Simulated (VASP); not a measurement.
VASP runs on TeSe2 (a trial cell in the CdI2 structure, space group P-3m1) share one base input (PBE GGA, plane waves, VASP's PBE PAW potentials (set 64)) and change the settings named in each case.

### POSCAR
```
TeSe2
1
    3.8856300000     0.0000000000     0.0000000000
   -1.9428150000     3.3650540000     0.0000000000
    0.0000000000     0.0000000000     6.2683270000
Te Se
1 2
Direct
  0.0000000000   0.0000000000   0.0000000000
  0.3333330000   0.6666670000   0.2520000000
  0.6666670000   0.3333330000   0.7480000000
```

KPOINTS:
```
Automatic mesh
0
Gamma
6 6 3
0 0 0
```

**INCAR**
```
SYSTEM=TeSe2
PREC=Accurate; ENCUT=400; LREAL=F
LASPH=T
EDIFF=1E-6; NELM=100; ALGO=Normal
LMAXMIX=4
ISMEAR=0; SIGMA=0.05
GGA=PE
ISIF=2
LWAVE=F; LCHARG=F
```

POTCAR, in this order: Te Se (PBE.64 set). Program: vasp_std.

```csv
change,E(σ→0) (eV/atom),pressure (GPa),largest force (eV/Å),−TS (eV),irreducible k-points
base run,-3.3334,6.72,1.058,0.0000,17
"KGAMMA = .TRUE., KSPACING = 0.5, KPOINTS file removed",-3.3337,6.49,1.153,0.0000,9
"KGAMMA = .TRUE., KSPACING = 0.3, KPOINTS file removed",-3.3370,6.67,1.020,-0.0004,28
"KGAMMA = .TRUE., KSPACING = 0.8, KPOINTS file removed",-3.3580,5.97,0.673,-0.0035,6
"KGAMMA = .FALSE., KSPACING = 0.6, KPOINTS file removed",-3.3416,6.67,0.966,0.0000,10
"KGAMMA = .TRUE., KSPACING = 0.2, KPOINTS file removed",-3.3392,6.62,1.018,-0.0002,72
```
 Unless said otherwise, spin-orbit coupling is left out, though it shifts the bands of the heavy elements here.

Left out are runs that ran out of time, are held back, or changed the cell or the kind of run, fixed moments of cells without a moment, rows past the twelfth, gaps on odd meshes, pressures of charged cells and columns that move by less than the noise.

The structure was generated: TeSe2 was put into the CdI2 type (P-3m1), which need not be its known phase. The cell was not relaxed at this level, forces remain on its atoms.
